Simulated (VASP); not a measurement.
Energy against volume of Ag2O (cuprite). Calculation: AM05 GGA, VASP's PBE PAW potentials (set 64) (plane waves; VASP). Run with 520 eV cut-off, 7×7×7 Γ-centred mesh, first-order Methfessel-Paxton smearing of 0.10 eV, potentials Ag O.

```json
[
 {"V (Å³/atom)": "16.960", "E (eV/atom)": "-3.74104"},
 {"V (Å³/atom)": "17.485", "E (eV/atom)": "-3.74610"},
 {"V (Å³/atom)": "18.009", "E (eV/atom)": "-3.74304"},
 {"V (Å³/atom)": "18.534", "E (eV/atom)": "-3.73324"}
]
```

**Question.** Fit these four points and predict the energy of the run at 16.436 Å³/atom.

**Answer.** A cubic in V^(−2/3), the third-order Birch-Murnaghan form, passes through the four points with V0 = 17.53 Å³/atom and B0 = 81 GPa, and gives -3.7262 eV/atom there. The run gave -3.7261 eV/atom, +0.1 meV/atom from the fit; all five points give B0 = 81 GPa.

The compound is Ag2O in the cuprite structure. It was relaxed first.
